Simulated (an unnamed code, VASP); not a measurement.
# Ga2AsP in two plane-wave programs, part 2 of 2

One calculation is typed for both programs; each brings its own data sets. How far apart do they land? Of the first pair: The structure shown is the start of the unnamed-code relaxation below; VASP solves that cell, so the two are compared at the walk's first step.

VASP 6.6.1 and the unnamed code.

So far: The starting structure; the unnamed code: relaxation, LDA.

## Step 3: VASP: single point, LDA, start cell, pair 1

Level of this step: LDA; plane waves and PAW (Ga_d, As, P) (VASP).

The same cell, functional (in two slightly different forms), mesh and smearing now go to VASP, with its own data sets.

Lines of VASP's logs that name or quote its potential files are left out.

The input, INCAR:

```
SYSTEM = Ga2AsP
PREC = Accurate
ENCUT = 400
EDIFF = 1E-06
NELM = 120
ISMEAR = -1
SIGMA = 0.02
LREAL = .FALSE.
ALGO = Normal
GGA = PW92
NBANDS = 89
LORBIT = 11
LWAVE = .FALSE.
LCHARG = .FALSE.
ISIF = 2
LASPH = .TRUE.
GGA_COMPAT = .FALSE.
EFERMI = MIDGAP
KPAR = 4
```

The input, POSCAR:

```
Ga2AsP
1.0
    3.8900070000      0.0000000000      0.0000000000
    0.0000000000      3.8900070000      0.0000000000
    0.0000000000      0.0000000000     22.4319200000
Ga As P
8 4 4
Direct
    0.9999998715      0.9999998715      1.0000000000
    0.4999998715      0.4999998715      0.1297557230
    0.9999998715      0.9999998715      0.2595114462
    0.4999998715      0.4999998715      0.3892671692
    0.9999998715      0.9999998715      0.5190228924
    0.4999998715      0.4999998715      0.6392671692
    0.9999998715      0.9999998715      0.7595114462
    0.4999998715      0.4999998715      0.8797557230
    0.4999998715      0.9999998715      0.0648778615
    0.9999998715      0.4999998715      0.1946335846
    0.4999998715      0.9999998715      0.3243893077
    0.9999998715      0.4999998715      0.4541450308
    0.4999998715      0.9999998715      0.5791450308
    0.9999998715      0.4999998715      0.6993893077
    0.4999998715      0.9999998715      0.8196335846
    0.9999998715      0.4999998715      0.9398778615
```

The input, KPOINTS:

```
Automatic mesh
0
Gamma
6 6 2
0 0 0
```

The projector-augmented-wave data sets are Ga_d, As and P (LDA family, release 64).

Command:

```
> mpirun -np 4 vasp_std
```

Numbers of over 12 decimals in the logs are rounded to 6 here.

Output:

```text
[banner, memory and clock lines left out]
running    4 mpi-ranks, on    1 nodes
 distrk:  each k-point on    1 cores,    4 groups
 distr:  one band on    1 cores,    1 groups

 POSCAR found type information on POSCAR GaAsP
 POSCAR found :  3 types and      16 ions
|                                                                             |
|               ----> ADVICE to this user running VASP <----                  |
|                                                                             |
|     You enforced a specific xc type in the INCAR file but a different       |
|     [... a line on the potential file left out ...]
|     I HOPE YOU KNOW WHAT YOU ARE DOING!                                     |
|                                                                             |

 LDA part: xc-table for (Slater(with rela. corr.)+PW92), standard interpolation
 POSCAR, INCAR and KPOINTS ok, starting setup
 FFT: planning ... GRIDC
 FFT: planning ... GRID_SOFT
 FFT: planning ... GRID
 WAVECAR not read
 entering main loop
       N       E                     dE             d eps       ncg     rms          rms(c)
DAV:   1     0.138556130918E+04    0.13856E+04   -0.52915E+04  3984   0.203E+03
DAV:   2     0.214486814526E+03   -0.11711E+04   -0.11192E+04  3720   0.599E+02
DAV:   3    -0.576066454749E+02   -0.27209E+03   -0.25588E+03  4351   0.192E+02
DAV:   4    -0.808186490606E+02   -0.23212E+02   -0.22802E+02  4222   0.554E+01
DAV:   5    -0.822975597869E+02   -0.14789E+01   -0.14732E+01  5006   0.147E+01    0.107E+01
DAV:   6    -0.804641788843E+02    0.18334E+01   -0.31955E+00  5133   0.135E+01    0.617E+00
DAV:   7    -0.801271113049E+02    0.33707E+00   -0.17506E+00  4124   0.403E+00    0.164E+00
DAV:   8    -0.801069208710E+02    0.20190E-01   -0.30134E-01  4217   0.455E+00    0.393E-01
DAV:   9    -0.801071414576E+02   -0.22059E-03   -0.49669E-02  4600   0.284E+00    0.162E-01
DAV:  10    -0.801073291719E+02   -0.18771E-03   -0.85278E-03  4730   0.121E+00    0.786E-02
DAV:  11    -0.801076261361E+02   -0.29696E-03   -0.29940E-03  4336   0.282E-01    0.516E-02
DAV:  12    -0.801076467058E+02   -0.20570E-04   -0.23255E-04  4974   0.200E-01    0.119E-02
DAV:  13    -0.801076529747E+02   -0.62689E-05   -0.95037E-05  4232   0.120E-01    0.823E-03
DAV:  14    -0.801076555810E+02   -0.26063E-05   -0.29998E-05  4903   0.429E-02    0.573E-03
DAV:  15    -0.801076559611E+02   -0.38009E-06   -0.38951E-06  2912   0.230E-02
   1 F= -.80107656E+02 E0= -.80107656E+02  d E =-.109695E-10
```

OUTCAR, selected parts (step 3):

```text
ion  position               nearest neighbor table
   1  1.000  1.000  0.000-  16 2.37  16 2.37   9 2.43   9 2.43
   2  0.500  0.500  0.130-   9 2.43   9 2.43  10 2.43  10 2.43
   3  1.000  1.000  0.260-  11 2.43  11 2.43  10 2.43  10 2.43
   4  0.500  0.500  0.389-  11 2.43  11 2.43  12 2.43  12 2.43
   5  1.000  1.000  0.519-  13 2.37  13 2.37  12 2.43  12 2.43
   6  0.500  0.500  0.639-  13 2.37  13 2.37  14 2.37  14 2.37
   7  1.000  1.000  0.760-  15 2.37  15 2.37  14 2.37  14 2.37
   8  0.500  0.500  0.880-  15 2.37  15 2.37  16 2.37  16 2.37
   9  0.500  1.000  0.065-   1 2.43   2 2.43   2 2.43   1 2.43
  10  1.000  0.500  0.195-   2 2.43   2 2.43   3 2.43   3 2.43
  11  0.500  1.000  0.324-   4 2.43   4 2.43   3 2.43   3 2.43
  12  1.000  0.500  0.454-   4 2.43   5 2.43   5 2.43   4 2.43
  13  0.500  1.000  0.579-   5 2.37   6 2.37   6 2.37   5 2.37
  14  1.000  0.500  0.699-   7 2.37   7 2.37   6 2.37   6 2.37
  15  0.500  1.000  0.820-   7 2.37   7 2.37   8 2.37   8 2.37
  16  1.000  0.500  0.940-   1 2.37   8 2.37   1 2.37   8 2.37

  LATTYP: Found a simple tetragonal cell.
 ALAT       =     3.8900070000
 C/A-ratio  =     5.7665500345

 Subroutine GETGRP returns: Found  8 space group operations
 (whereof  4 operations were pure point group operations)

The static configuration has the point symmetry C_2v.
 The point group associated with its full space group is D_2d.

 Found     20 irreducible k-points:

   k-points           NKPTS =     20   k-points in BZ     NKDIM =     20   number of bands    NBANDS=     89

   dimension x,y,z NGX =    28 NGY =   28 NGZ =  150
   dimension x,y,z NGXF=    56 NGYF=   56 NGZF=  300

   ENCUT  =  400.0 eV  29.40 Ry    5.42 a.u.   6.34  6.34 36.58*2*pi/ulx,y,z

   NELECT =     144.0000    total number of electrons

 k-points in reciprocal lattice and weights: Automatic mesh
   0.00000000  0.00000000  0.00000000       0.014
   0.16666667  0.00000000  0.00000000       0.056
   0.33333333  0.00000000  0.00000000       0.056
   0.50000000  0.00000000  0.00000000       0.028
   0.16666667  0.16666667  0.00000000       0.056
   0.33333333  0.16666667  0.00000000       0.111
   0.50000000  0.16666667  0.00000000       0.056
   0.33333333  0.33333333  0.00000000       0.056
   0.50000000  0.33333333  0.00000000       0.056
[...]
0.50000000  0.33333333  0.50000000       0.056
   0.50000000  0.50000000  0.50000000       0.014

 average (electrostatic) potential at core
       1 -66.9992       2 -66.9605       3 -66.9600       4 -66.9605       5 -66.9992
       6 -67.0350       7 -67.0360       8 -67.0350       9 -53.1885      10 -53.1974
      11 -53.1974      12 -53.1885      13 -85.1136      14 -85.1013      15 -85.1013
      16 -85.1136

 E-fermi :   4.7942

 k-point     1 :       0.0000    0.0000    0.0000
  band No.  band energies     occupation
    ...
     68       3.6736      2.00000
     69       3.6736      2.00000
     70       4.1392      2.00000
     71       4.3539      2.00000
     72       4.3539      2.00000
     73       5.2345      0.00000
     74       5.5218      0.00000
     75       5.5434      0.00000
     76       5.7992      0.00000
     77       6.0133      0.00000
    ...

 k-point     2 :       0.1667    0.0000    0.0000
  band No.  band energies     occupation
    ...
     68       3.5363      2.00000
     69       3.6781      2.00000
     70       3.6866      2.00000
     71       3.6993      2.00000
     72       4.2725      2.00000
     73       5.8571      0.00000
     74       6.1562      0.00000
     75       6.2193      0.00000
     76       6.2366      0.00000
     77       6.4309      0.00000
    ...

 k-point     3 :       0.3333    0.0000    0.0000
  band No.  band energies     occupation
    ...
     68       3.0128      2.00000
     69       3.0796      2.00000
     70       3.3907      2.00000
     71       3.6613      2.00000
     72       3.9735      2.00000
     73       5.8675      0.00000
     74       5.8848      0.00000
     75       6.1292      0.00000
     76       6.1334      0.00000
     77       6.4071      0.00000
    ...

  Total       -2.5761402     -2.5761402     -5.9508528      0.0000000      0.0000000      0.0000000
  in kB      -12.1594203    -12.1594203    -28.0881137      0.0000000      0.0000000      0.0000000
  external PRESSURE =     -17.4689848 kB  Pullay stress =       0.0000000 kB

  energy-cutoff  :      400.00
  volume of cell :      339.44
      direct lattice vectors                 reciprocal lattice vectors
     3.890007000  0.000000000  0.000000000     0.257068946  0.000000000  0.000000000
     0.000000000  3.890007000  0.000000000     0.000000000  0.257068946  0.000000000
     0.000000000  0.000000000 22.431920000     0.000000000  0.000000000  0.044579332

 POSITION                                       TOTAL-FORCE (eV/Angst)
 -----------------------------------------------------------------------------------
      3.89001      3.89001      0.00000         0.000000      0.000000      0.031471
      1.94500      1.94500      2.91067         0.000000      0.000000     -0.014709
      3.89001      3.89001      5.82134         0.000000      0.000000     -0.000000
      1.94500      1.94500      8.73201         0.000000      0.000000      0.014709
      3.89001      3.89001     11.64268         0.000000      0.000000     -0.031471
      1.94500      1.94500     14.33999         0.000000      0.000000      0.013455
      3.89001      3.89001     17.03730         0.000000      0.000000     -0.000000
      1.94500      1.94500     19.73461         0.000000      0.000000     -0.013455
      1.94500      3.89001      1.45533         0.000000      0.000000      0.014672
      3.89001      1.94500      4.36600         0.000000      0.000000     -0.001826
      1.94500      3.89001      7.27667         0.000000      0.000000      0.001826
      3.89001      1.94500     10.18734         0.000000      0.000000     -0.014672
      1.94500      3.89001     12.99133         0.000000      0.000000     -0.012976
      3.89001      1.94500     15.68864         0.000000      0.000000      0.000948
      1.94500      3.89001     18.38595         0.000000      0.000000     -0.000948
      3.89001      1.94500     21.08326         0.000000      0.000000      0.012976
 -----------------------------------------------------------------------------------
    total drift:                                0.002080      0.002080     -0.000290

  FREE ENERGIE OF THE ION-ELECTRON SYSTEM (eV)
  ---------------------------------------------------
  free  energy   TOTEN  =       -80.1076559611 eV

  energy  without entropy=      -80.1076559611  energy(sigma->0) =      -80.10765596

 total charge
# of ion       s       p       d       tot
------------------------------------------
    1        0.884   0.841  10.003  11.728
    2        0.893   0.830   9.998  11.721
    3        0.894   0.830   9.998  11.721
    4        0.893   0.830   9.998  11.721
    5        0.884   0.841  10.003  11.728
    6        0.875   0.850  10.009  11.734
    7        0.875   0.850  10.009  11.734
    8        0.875   0.850  10.009  11.734
    9        1.215   1.616   0.032   2.863
   10        1.216   1.614   0.033   2.862
   11        1.216   1.614   0.033   2.862
   12        1.215   1.616   0.032   2.863
   13        1.026   1.505   0.000   2.531
   14        1.026   1.508   0.000   2.533
   15        1.026   1.508   0.000   2.533
   16        1.026   1.505   0.000   2.531
--------------------------------------------------
tot         16.038  19.206  80.156 115.400

[... 3 further parts left out ...]
```

The run ends at a pressure of -1.75 GPa, with forces up to 0.031 eV/Å.

## Step 4: Differences

Known differences besides the potentials themselves: the data sets hold 184 valence electrons in the unnamed code (on its default PAW (the set named soft_2) files) and 144 in VASP; the cutoff is 420 eV in the unnamed code and 400 eV in VASP; VASP's log shows a relativistic correction to its local exchange, the unnamed code's none. Total energies have different zeros and are not compared.

The largest component of a force difference here is 18 meV/Å.

## Step 5: unnamed code: relaxation, LDA

This run makes the geometry at which the two programs are then compared. The cell compared in this pair holds 332.07 Å³, against 339.44 Å³ for the pair before.

The structure compared here is the end of the unnamed-code relaxation.

This is the run of step 2 again, met here at its other cell.

## Step 6: VASP: single point, LDA, cell relaxed in part, pair 2

The same cell, functional (in two slightly different forms), mesh and smearing now go to VASP, with its own data sets.

INCAR, as its differences from that of step 3:

```diff
@@ -2,3 +2,3 @@
 PREC = Accurate
-ENCUT = 400
+ENCUT = 500
 EDIFF = 1E-06
```

The input, POSCAR:

```
Ga2AsP
1.0
    3.8900065353      0.0000000000      0.0000000000
    0.0000000000      3.8900065353      0.0000000000
    0.0000000000      0.0000000000     21.9447547968
Ga As P
8 4 4
Direct
    0.0000000000      0.0000000000      0.0004464945
    0.5000000000      0.5000000000      0.1299305503
    0.0000000000      0.0000000000      0.2595114462
    0.5000000000      0.5000000000      0.3890923422
    0.0000000000      0.0000000000      0.5185763979
    0.5000000000      0.5000000000      0.6390926443
    0.0000000000      0.0000000000      0.7595114462
    0.5000000000      0.5000000000      0.8799302481
    0.5000000000      0.0000000000      0.0652319170
    0.0000000000      0.5000000000      0.1947225287
    0.5000000000      0.0000000000      0.3243003637
    0.0000000000      0.5000000000      0.4537909754
    0.5000000000      0.0000000000      0.5787990400
    0.0000000000      0.5000000000      0.6992985761
    0.5000000000      0.0000000000      0.8197243164
    0.0000000000      0.5000000000      0.9402238524
```

KPOINTS is that of step 3.

Command:

```
> mpirun -np 4 vasp_std
```

Output:

```text
[banner, memory and clock lines left out]
running    4 mpi-ranks, on    1 nodes
[...]
[... a notice as in an earlier step ...]

 LDA part: xc-table for (Slater(with rela. corr.)+PW92), standard interpolation
 POSCAR, INCAR and KPOINTS ok, starting setup
[...]
entering main loop
       N       E                     dE             d eps       ncg     rms          rms(c)
DAV:   1     0.153524138264E+04    0.15352E+04   -0.59888E+04  4008   0.233E+03
DAV:   2     0.268664383854E+03   -0.12666E+04   -0.12078E+04  3608   0.687E+02
DAV:   3    -0.519006545012E+02   -0.32057E+03   -0.30019E+03  4430   0.217E+02
DAV:   4    -0.804924440283E+02   -0.28592E+02   -0.28106E+02  4065   0.630E+01
[...]
DAV:  13    -0.801693952235E+02   -0.45645E-05   -0.10379E-04  4557   0.115E-01    0.827E-03
DAV:  14    -0.801693991817E+02   -0.39582E-05   -0.43492E-05  4896   0.419E-02    0.624E-03
DAV:  15    -0.801693995722E+02   -0.39057E-06   -0.44222E-06  2966   0.476E-02
   1 F= -.80169400E+02 E0= -.80169400E+02  d E =-.183779E-12
```

Parts of OUTCAR (step 6):

```text
  Total        0.3319040      0.3319040      0.3561713      0.0000000      0.0000000      0.0000000
  in kB        1.6013697      1.6013697      1.7184547      0.0000000      0.0000000      0.0000000
  external PRESSURE =       1.6403980 kB  Pullay stress =       0.0000000 kB

 POSITION                                       TOTAL-FORCE (eV/Angst)
 -----------------------------------------------------------------------------------
      0.00000      0.00000      0.00980         0.000000      0.000000     -0.019911
      1.94500      1.94500      2.85129         0.000000      0.000000     -0.000920
      0.00000      0.00000      5.69492         0.000000      0.000000     -0.000000
      1.94500      1.94500      8.53854         0.000000      0.000000      0.000920
      0.00000      0.00000     11.38003         0.000000      0.000000      0.019911
      1.94500      1.94500     14.02473         0.000000      0.000000      0.000896
      0.00000      0.00000     16.66729         0.000000      0.000000     -0.000000
      1.94500      1.94500     19.30985         0.000000      0.000000     -0.000896
      1.94500      0.00000      1.43150         0.000000      0.000000      0.001168
      0.00000      1.94500      4.27314         0.000000      0.000000     -0.000498
      1.94500      0.00000      7.11669         0.000000      0.000000      0.000498
      0.00000      1.94500      9.95833         0.000000      0.000000     -0.001168
      1.94500      0.00000     12.70160         0.000000      0.000000     -0.001339
      0.00000      1.94500     15.34594         0.000000      0.000000     -0.000041
      1.94500      0.00000     17.98865         0.000000      0.000000      0.000041
      0.00000      1.94500     20.63298         0.000000      0.000000      0.001339
 -----------------------------------------------------------------------------------
    total drift:                                0.000000      0.000000     -0.000042

  FREE ENERGIE OF THE ION-ELECTRON SYSTEM (eV)
  ---------------------------------------------------
  free  energy   TOTEN  =       -80.1693995722 eV

  energy  without entropy=      -80.1693995722  energy(sigma->0) =      -80.16939957

[... 1 part as in an earlier step ...]

[... 2 further parts left out ...]
[key lines of the parts left out:]
E-fermi :   5.0608
```

The run ends at a pressure of 0.16 GPa, with forces up to 0.020 eV/Å.

## Step 7: Comparison

What differs besides the data sets and the points named for the pairs above, as far as they apply: the data sets hold 184 valence electrons in the unnamed code (on its default PAW (the set named soft_2) files) and 144 in VASP; the cutoff is 420 eV in the unnamed code and 500 eV in VASP; the unnamed code's pressure holds a Pulay correction, VASP's none. Total energies have different zeros and are not compared.

The two programs side by side:

| quantity | unnamed code | VASP | difference |
| --- | --- | --- | --- |
| pressure (GPa) | 0.00 | 0.16 | -0.17 |
| gap on the k mesh (eV) | 1.061 | 1.075 | -0.014 |

The largest component of a force difference here is 21 meV/Å. A gap on the mesh is an upper bound, since the band edges may lie between its points.

## Step 8: Results

```json
{"r.m.s. force difference (single point, LDA, start cell, pair 1)": "3.7 meV/Å", "difference in gap on the k mesh (single point, LDA, cell relaxed in part, pair 2)": "-0.014 eV"}
```

In words: The r.m.s. force difference is 3.7 meV/Å (single point, LDA, start cell, pair 1), within the 12 meV/Å picked in this series as the mark of a large difference. The data sets hold unlike numbers of valence electrons (184 in the unnamed code and 144 in VASP), so part of the differences may come from the potentials. How closely two codes agree says nothing of how well the functional describes the real material.

[Lines on the potential files, build, host, timing and source positions are cut from VASP's logs without a mark.]

[Logs are printed without paths, hosts, clocks, repeated set-up lines and the standing remarks that a program may print on its own settings, such as how far it seeks lower states.]

[Hosts, paths, dates, database ids (printed as entryN), source tags and the programs' standing remarks are cut or masked in the printed files.]

[VASP runs that did not converge can be left out without a line of their own.]
